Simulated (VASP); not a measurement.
Energy against volume of TlCl (CsCl type). All values below come from PBE GGA, VASP's PBE PAW potentials (set 64) (plane waves; VASP 6.6.1). Settings: 520 eV cut-off, 7×7×7 Γ-centred mesh, Gaussian smearing of 0.050 eV, potentials Tl_d Cl.

| V (Å³/atom) | E (eV/atom) |
|---|---|
| 28.657 | -3.00539 |
| 29.543 | -3.00783 |
| 30.429 | -3.00654 |
| 31.316 | -3.00214 |

Q: Fit these four points and predict the energy of the run at 27.770 Å³/atom.

A: A cubic in V^(−2/3), the third-order Birch-Murnaghan form, passes through the four points with V0 = 29.65 Å³/atom and B0 = 22 GPa, and gives -2.9985 eV/atom there. The run gave -2.9984 eV/atom, +0.0 meV/atom from the fit; all five points give B0 = 22 GPa.

The compound is TlCl in the CsCl type structure. It was relaxed first.
